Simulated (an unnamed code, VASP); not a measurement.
# SnS2 (1T-SnS2 monolayer) in two plane-wave programs, part 2 of 2

Aim: how closely do two programs agree when they are given the same cell, functional and k mesh?

VASP 6.6.1 and the unnamed code.

So far: Set-up; VASP: band structure, PBE with D3(BJ), spin-orbit coupling.

## (3) the unnamed code: band structure, PBE with D3(BJ), spin-orbit coupling

Level of this step: the unnamed code beside VASP: Kohn-Sham DFT, plane waves, PBE with D3(BJ), spin-orbit coupling (unnamed code).

The unnamed code runs on its fully relativistic PAW (standard-fr) files.

The same cell, functional, mesh and smearing now go to the unnamed code, which takes its cutoff from its data sets.

Contents of input.yaml:

```yaml
crystal:
  lattice:
    - [3.6605172478, 0.0, 0.0]
    - [-1.8302586239, 3.1701009276, 0.0]
    - [0.0, 0.0, 22.0]
  atoms:
    - { symbol: Sn, position: [0.0, 0.0, 0.5] }
    - { symbol: S, position: [0.3333333333, 0.6666666667, 0.432520817] }
    - { symbol: S, position: [0.6666666667, 0.3333333333, 0.567479183] }
hamiltonian:
  xc: pbe
  pseudopotentials: { kind: paw_fr }
  dispersion: d3bj
magnetization:
  noncollinear: true
  spin_orbit: true
kpoints:
  mp_grid: { grid: [9, 9, 1] }
  band_path:
    path:
      - [0.0, 0.0, 0.0]
      - [0.03846, 0.0, 0.0]
      - [0.07692, 0.0, 0.0]
      - [0.15385, 0.0, 0.0]
      - [0.19231, 0.0, 0.0]
      - [0.26923, 0.0, 0.0]
      - [0.30769, 0.0, 0.0]
      - [0.34615, 0.0, 0.0]
      - [0.42308, 0.0, 0.0]
      - [0.46154, 0.0, 0.0]
      - [0.5, 0.0, 0.0]
      - [0.48718, 0.02564, 0.0]
      - [0.47436, 0.05128, 0.0]
      - [0.44872, 0.10256, 0.0]
      - [0.4359, 0.12821, 0.0]
      - [0.41026, 0.17949, 0.0]
      - [0.39744, 0.20513, 0.0]
      - [0.37179, 0.25641, 0.0]
      - [0.35897, 0.28205, 0.0]
      - [0.34615, 0.30769, 0.0]
      - [0.33333, 0.33333, 0.0]
      - [0.30769, 0.30769, 0.0]
      - [0.25641, 0.25641, 0.0]
      - [0.23077, 0.23077, 0.0]
      - [0.20513, 0.20513, 0.0]
      - [0.15385, 0.15385, 0.0]
      - [0.12821, 0.12821, 0.0]
      - [0.07692, 0.07692, 0.0]
      - [0.05128, 0.05128, 0.0]
      - [0.0, 0.0, 0.0]
    npoints: 1
scf:
  occupations: { method: gaussian, width: 0.03 }
  n_extra_bands: 14
efield:
  axis: 3
  dipole_correction: true
  ramp_width: 0.04
output:
  forces: true
  eigenvalues: true
```

Command:

```bash
$ dft run input.yaml --threads 4 --pin off --max-ram 9216MiB --backend cpu --events-out ev --progress --plain --runs-dir out
```

Numbers of over 12 decimals in the logs are rounded to 6 here.

Log:

```text
scf.n_extra_bands = 14 over 26 filled bands (N_el = 26.0): the run solves 40 bands
Engine: dft, aarch64-unknown-linux-gnu
Pseudopotentials: kind: paw_fr
Pseudopotential: Sn, paw_fr, valence charge 14, recommended cutoff 420 eV (normal), Sn.paw#standard-fr
Pseudopotential: S, paw_fr, valence charge 6, recommended cutoff 420 eV (normal), S.paw#standard-fr
Functional definition: PBE
  parameter kappa = 0.804
  parameter beta = 0.066725
  exchange = pbe_x(kappa = kappa, mu = beta*pi^2/3)
  correlation = pbe_c(beta = beta)
non-collinear run that drives no moment, with spin-orbit: no starting moment large enough to seed its density (crystal.atoms[].spin), no starting occupations that ask for one, no magnetisation constraint and no magnetic field, so the semilocal B_xc is pinned to zero
Crystal: 3 atoms, lattice volume = 255.293 Å³
Basis set: ecut = 420 eV, 4933 PW (Γ), exchange–correlation on 50×50×300 points (8 copies of the dense FFT grid, shifted against one another)
Bands: 40, of which v1, the nominal top of the filled ones, is band 26 counted from 1 (25 counted from 0)
Symmetry: 6 space group operations + 6 with time reversal
k-points: 12 of 81 (time reversal used)
Projection manifold: j_resolved (fully-relativistic pseudo-atomic orbitals)
Non-local potential: Sn, projectors of the file, l = 0: 2, l = 1: 4, l = 2: 4, l = 3: 4
Non-local potential: S, projectors of the file, l = 0: 2, l = 1: 4, l = 2: 4
PAW form: soft (Blöchl's): semilocal exchange-correlation on the pseudo side does not see the compensation charge
PAW one-centre angular grid: Sn, 590 points (default); XC on 64 Gauss nodes
PAW one-centre angular grid: S, 110 points (default); XC on 64 Gauss nodes
Initial density: superposition of atomic densities (neutral atoms: chi_scale 0, normalization atom)
Initial wavefunctions: pseudopotential atomic-orbital guess
Functional: x = pbe(κ = 0.804, μ = 0.219515), c = pbe(β = 0.066725)
SCF iter   1: F=—  HF=-7832.826876 eV  |F-HF|=—  |Δ(HF+E_count)|=         —  Δρ=2.20e-2  dr2=1.78e0  dr2_m=0.00e0 (ungated)  ethr=3.10e-3  |M|=0.00e0 ∫|m|=0.00e0 μB  |m|>n=0.0e0 m-floor=0.0e0 τ_xc=0.0e0  β_m=0.30  p=0.000 e·Å  D=2.06e-14 V/Å  ΔV_dip=-0.00 eV  dr2_dipole=4.25e-8  V_vac-E_F(+/−)=6.47/6.47 eV  ⟨swp⟩=11.8  Hψ=3247  notcnv=0  defer=35
efield: sawtooth ramp at fractional position 0.9800 (placed from the atoms, in the widest stretch of the axis that holds none; the zero of the levels goes with the place), width 0.0400; the density the first Hamiltonian is built on has a dipole p = 0.000 e·Å; the dipole correction subtracts the counter field D = 2.06e-14 V/Å, which shifts the + side's vacuum level by -0.00 eV against the − side's; the planar-averaged density in the ramp window peaks in size at 3.5e-8 e/Å³
preconditioner: auto → none  [insulator: Δε(μ)=2.112 eV  Ē_g=16.859 eV  σ=0.030 eV  W_gap=1.00  n_scr=12 (ndim 8)  ℏωp=11.9 eV  f_vac=0.692  D(μ)=0.00/eV (n_scr^D=0)  ε∞_Penn≈1.5]
SCF iter   2: F=—  HF=-7832.360366 eV  |F-HF|=—  |Δ(HF+E_count)|=   4.67e-1  Δρ=1.18e-2  dr2=2.98e-1  dr2_m=0.00e0 (ungated)  ethr=3.10e-3  |M|=0.00e0 ∫|m|=0.00e0 μB  |m|>n=0.0e0 m-floor=0.0e0 τ_xc=0.0e0  β_m=0.37  p=0.000 e·Å  D=7.36e-5 V/Å  ΔV_dip=-0.00 eV  dr2_dipole=2.04e-7  V_vac-E_F(+/−)=6.37/6.37 eV  ⟨swp⟩=3.2  Hψ=856  notcnv=0  defer=100
SCF iter   3: F=—  HF=-7832.314654 eV  |F-HF|=—  |Δ(HF+E_count)|=   4.57e-2  Δρ=5.91e-3  dr2=5.36e-2  dr2_m=0.00e0 (ungated)  ethr=1.14e-3  |M|=0.00e0 ∫|m|=0.00e0 μB  |m|>n=0.0e0 m-floor=0.0e0 τ_xc=0.0e0  β_m=0.42  p=-0.000 e·Å  D=-2.15e-4 V/Å  ΔV_dip=0.00 eV  dr2_dipole=2.28e-6  V_vac-E_F(+/−)=5.92/5.92 eV  ⟨swp⟩=2.3  Hψ=577  notcnv=0  defer=100
SCF iter   4: F=—  HF=-7832.314288 eV  |F-HF|=—  |Δ(HF+E_count)|=   3.66e-4  Δρ=2.38e-3  dr2=7.68e-3  dr2_m=0.00e0 (ungated)  ethr=2.06e-4  |M|=0.00e0 ∫|m|=0.00e0 μB  |m|>n=0.0e0 m-floor=0.0e0 τ_xc=0.0e0  β_m=0.52  p=0.001 e·Å  D=6.75e-4 V/Å  ΔV_dip=-0.01 eV  dr2_dipole=2.36e-5  V_vac-E_F(+/−)=5.96/5.97 eV  ⟨swp⟩=2.4  Hψ=584  notcnv=0  defer=100
SCF iter   5: F=—  HF=-7832.315389 eV  |F-HF|=—  |Δ(HF+E_count)|=   1.10e-3  Δρ=4.44e-4  dr2=3.74e-3  dr2_m=0.00e0 (ungated)  ethr=2.95e-5  |M|=0.00e0 ∫|m|=0.00e0 μB  |m|>n=0.0e0 m-floor=0.0e0 τ_xc=0.0e0  β_m=0.35  p=-0.006 e·Å  D=-4.11e-3 V/Å  ΔV_dip=0.09 eV  dr2_dipole=8.65e-4  V_vac-E_F(+/−)=5.98/5.89 eV  ⟨swp⟩=2.4  Hψ=682  notcnv=0  defer=100
SCF iter   6: F=—  HF=-7832.314873 eV  |F-HF|=—  |Δ(HF+E_count)|=   5.16e-4  Δρ=2.11e-4  dr2=8.12e-5  dr2_m=0.00e0 (ungated)  ethr=1.44e-5  |M|=0.00e0 ∫|m|=0.00e0 μB  |m|>n=0.0e0 m-floor=0.0e0 τ_xc=0.0e0  β_m=0.50  p=0.001 e·Å  D=3.63e-4 V/Å  ΔV_dip=-0.01 eV  dr2_dipole=5.68e-6  V_vac-E_F(+/−)=5.94/5.94 eV  ⟨swp⟩=2.0  Hψ=486  notcnv=0  defer=100
SCF iter   7: F=—  HF=-7832.314876 eV  |F-HF|=—  |Δ(HF+E_count)|=   3.32e-6  Δρ=7.16e-5  dr2=1.28e-5  dr2_m=0.00e0 (ungated)  ethr=3.12e-7  |M|=0.00e0 ∫|m|=0.00e0 μB  |m|>n=0.0e0 m-floor=0.0e0 τ_xc=0.0e0  β_m=0.49  p=0.000 e·Å  D=7.09e-5 V/Å  ΔV_dip=-0.00 eV  dr2_dipole=2.06e-7  V_vac-E_F(+/−)=5.94/5.94 eV  ⟨swp⟩=2.0  Hψ=774  notcnv=0  defer=100
SCF iter   8: F=—  HF=-7832.314878 eV  |F-HF|=—  |Δ(HF+E_count)|=   2.12e-6  Δρ=2.77e-5  dr2=1.73e-6  dr2_m=0.00e0 (ungated)  ethr=4.94e-8  |M|=0.00e0 ∫|m|=0.00e0 μB  |m|>n=0.0e0 m-floor=0.0e0 τ_xc=0.0e0  β_m=0.75  p=0.000 e·Å  D=1.14e-5 V/Å  ΔV_dip=-0.00 eV  dr2_dipole=8.18e-9  V_vac-E_F(+/−)=5.94/5.94 eV  ⟨swp⟩=2.3  Hψ=570  notcnv=0  defer=100
SCF iter   9: F=-7832.314878 eV  HF=-7832.314878 eV  |F-HF|=1.40e-8  |Δ(HF+E_count)|=   1.55e-8  Δρ=3.21e-6  dr2=2.77e-8  dr2_m=0.00e0 (ungated)  ethr=3.85e-10  |M|=0.00e0 ∫|m|=0.00e0 μB  |m|>n=0.0e0 m-floor=0.0e0 τ_xc=0.0e0  p=0.000 e·Å  D=8.95e-6 V/Å  ΔV_dip=-0.00 eV  dr2_dipole=5.54e-10  V_vac-E_F(+/−)=5.94/5.94 eV  ⟨swp⟩=17.2  Hψ=3571  notcnv=0
SCF 1 converged in 9 iterations: F = -7832.314878 eV  dr2 = 2.77e-8
  greatest PAW one-centre occupation: 0.993 electrons in one spin orbital (limit 2), on the Sn atom at site 0 (counted from 0), in its partial waves of l = 2
NSCF: frozen V_eff on 30 k-points
efield: sawtooth ramp at fractional position 0.9800 (kept from the solve that this one continues, or follows in the run), width 0.0400; the density the first Hamiltonian is built on has a dipole p = 0.000 e·Å; the dipole correction subtracts the counter field D = 8.95e-6 V/Å, which shifts the + side's vacuum level by -0.00 eV against the − side's; the planar-averaged density in the ramp window peaks in size at 7.0e-8 e/Å³
SCF converged after 9 iterations
Magnetization: |M| = 0.0000 μB,  M = (+0.0000, +0.0000, +0.0000) μB
Absolute magnetization: 0.0000 μB (∫|m|)
  site 0: m = (+0.0000, +0.0000, +0.0000) μB, |m| = 0.0000 μB  (R = 1.07 Å)
  site 1: m = (+0.0000, +0.0000, +0.0000) μB, |m| = 0.0000 μB  (R = 1.07 Å)
  site 2: m = (+0.0000, +0.0000, +0.0000) μB, |m| = 0.0000 μB  (R = 1.07 Å)
Free energy (F): -7832.314878 eV
Harris-Foulkes:  -7832.314878 eV  (|F-HF|=1.40e-8)
Internal energy: -7832.314878 eV  (E = F + TS)
E sigma→0 (E₀):  -7832.314878 eV
Fermi energy:    -2.452510 eV
Dipole field:    D = -0.000019 V/Å  (p = -0.000027 e·Å, saw-weighted, corrected)
Work function:   Φ+ = 5.9401 eV   Φ− = 5.9397 eV
Levels:          The Fermi level and band energies are counted from a zero that moves with the ramp; work functions are not
--- Per-component energies (eV) ---
  E_band       = -367.912683
  E_kinetic    = 400.172400
  E_local      = -14151.173246  (includes V_loc(G=0)·N_el)
  E_nonlocal   = 27.153627
  E_hartree    = 6999.713016
  E_xc         = -574.641850
  E_vxc        = -268.370788  (∫ρ·V_xc dr)
  E_paw        = -5345.537357  (= ΣΔE_a)
  E_vpaw       = -375.124231  (= ΣTr[D̂ρ^β])
  E_aug_tail   = 0.000003  (compensation charges beyond the density's cutoff)
  E_efield     = 0.000000  (sawtooth field / dipole correction)
  E_vefield    = 0.000000  (∫n·V_field dr)
  E_ewald      = 4812.696470
  E_disp       = -0.697941  (pairwise vdW)
  E_smearing   = -0.000000  (= −TS)
  E_closure    = 0.000000  (closes the sum)
  Σ components = -7832.314878   (vs F -7832.314878, Δ=0.00e0)
--- Forces (eV/Å), atoms counted from 1 ---
  atom   1  Sn    -0.00000000    -0.00000000    -0.00005762
  atom   2  S      0.00000000     0.00000000    -0.00589805
  atom   3  S      0.00000000    -0.00000000     0.00597769
  max |Σ_I F_I| component: 2.20e-5 eV/Å
--- Band table (eV; the first three rows and the last of 12) ---
  k-point 0: bands = [... 22 lower, -3.3807, -3.3807, -3.3344, -3.3344, -0.8196, -0.8196, 0.5587, 0.5587, ... 10 higher]
  k-point 1: bands = [... 22 lower, -3.8577, -3.8577, -3.2717, -3.2717, -0.3903, -0.3903, 1.1430, 1.1430, ... 10 higher]
  k-point 2: bands = [... 22 lower, -3.9349, -3.9349, -3.3111, -3.3111, -0.5064, -0.5064, 1.5683, 1.5683, ... 10 higher]
  k-point 11: bands = [... 22 lower, -3.9362, -3.9361, -3.9256, -3.9255, -0.6067, -0.6067, 2.7249, 2.7250, ... 10 higher]
```

It took 24 s on 4 threads of Arm Neoverse V1, shared host; peak memory 1.1 GiB; 90 s of CPU time.

## (4) Side by side

Known differences besides the potentials themselves: spin-orbit coupling enters by fully relativistic files in the unnamed code and inside the spheres in VASP; the data sets hold 26 valence electrons in the unnamed code (fully relativistic PAW (standard-fr) files) and 16 in VASP; the cutoff is 420 eV in the unnamed code and 350 eV in VASP (PREC = Normal). Total energies have different zeros and are not compared.

Compared:

```
                     quantity  unnamed  VASP  difference
gap over the path points (eV)   1.575  1.579      -0.004
```

Levels at points of the path, from each program's valence-band top (eV; 8 filled, then empty):

```
k (reciprocal lattice)                                                                        unnamed                                                                           VASP
     0.000 0.000 0.000  -0.53 -0.53 -0.40 -0.40 -0.11 -0.11 -0.07 -0.07 2.45 2.45 3.83 3.83 5.28 5.28  -0.52 -0.52 -0.40 -0.40 -0.12 -0.12 -0.07 -0.07 2.47 2.47 3.84 3.84 5.31 5.31
     0.038 0.000 0.000  -0.63 -0.63 -0.50 -0.50 -0.15 -0.15 -0.06 -0.06 2.53 2.53 3.93 3.93 5.28 5.28  -0.63 -0.63 -0.49 -0.49 -0.15 -0.15 -0.06 -0.06 2.55 2.55 3.94 3.94 5.30 5.30
     0.077 0.000 0.000  -0.83 -0.83 -0.65 -0.65 -0.34 -0.34 -0.03 -0.03 2.71 2.71 4.17 4.17 5.26 5.26  -0.83 -0.83 -0.65 -0.65 -0.34 -0.34 -0.03 -0.03 2.73 2.73 4.19 4.19 5.28 5.28
     0.154 0.000 0.000    -1.08 -1.08 -0.94 -0.94 -0.76 -0.76 0.00 0.00 2.97 2.97 4.61 4.61 5.53 5.53    -1.07 -1.07 -0.94 -0.94 -0.76 -0.76 0.00 0.00 2.98 2.98 4.63 4.63 5.55 5.55
     0.192 0.000 0.000  -1.33 -1.33 -1.22 -1.22 -0.71 -0.71 -0.02 -0.02 2.90 2.90 4.74 4.74 5.84 5.84  -1.33 -1.33 -1.22 -1.22 -0.71 -0.71 -0.02 -0.02 2.91 2.91 4.77 4.77 5.86 5.86
     0.269 0.000 0.000  -1.83 -1.83 -1.62 -1.62 -0.60 -0.60 -0.09 -0.09 2.48 2.48 4.93 4.93 6.18 6.18  -1.84 -1.84 -1.62 -1.62 -0.61 -0.61 -0.09 -0.09 2.49 2.49 4.95 4.95 6.20 6.20
     0.308 0.000 0.000  -1.99 -1.99 -1.78 -1.78 -0.56 -0.56 -0.14 -0.14 2.24 2.24 4.94 4.94 6.19 6.19  -2.00 -2.00 -1.78 -1.78 -0.57 -0.57 -0.14 -0.14 2.25 2.25 4.96 4.96 6.21 6.21
     0.346 0.000 0.000  -2.09 -2.09 -1.92 -1.92 -0.53 -0.53 -0.18 -0.18 2.02 2.02 4.91 4.91 6.16 6.16  -2.09 -2.09 -1.91 -1.91 -0.54 -0.54 -0.18 -0.18 2.02 2.02 4.93 4.93 6.17 6.17
     0.423 0.000 0.000  -2.19 -2.19 -2.02 -2.02 -0.52 -0.52 -0.24 -0.24 1.69 1.69 4.81 4.81 6.14 6.14  -2.19 -2.19 -2.03 -2.03 -0.53 -0.53 -0.24 -0.24 1.69 1.69 4.83 4.83 6.16 6.16
     0.462 0.000 0.000  -2.23 -2.23 -2.02 -2.02 -0.52 -0.52 -0.26 -0.26 1.60 1.60 4.77 4.77 6.19 6.19  -2.22 -2.22 -2.03 -2.03 -0.53 -0.53 -0.26 -0.26 1.61 1.61 4.79 4.79 6.21 6.21
```

At this near-relaxed geometry the largest component of a force difference is 10 meV/Å. Among the levels compared at these points, filled levels agree within 11 meV and empty ones within 27 meV.

## (5) Outcome

* difference in gap over the path points (band structure, PBE with D3(BJ), spin-orbit coupling): -0.0040 eV

In words: The difference in gap over the path points is -0.0040 eV (band structure, PBE with D3(BJ), spin-orbit coupling), within the 0.08 eV picked in this series as the mark of a large difference. 2 further runs of this series are not shown here. How closely two codes agree says nothing of how well the functional describes the real material.

[Lines on the potential files, build, host, timing and source positions are cut from VASP's logs without a mark.]

[Logs are printed without paths, hosts, clocks, repeated set-up lines and the standing remarks that a program may print on its own settings, such as how far it seeks lower states.]

[Hosts, paths, dates, database ids (printed as entryN), source tags and the programs' standing remarks are cut or masked in the printed files.]
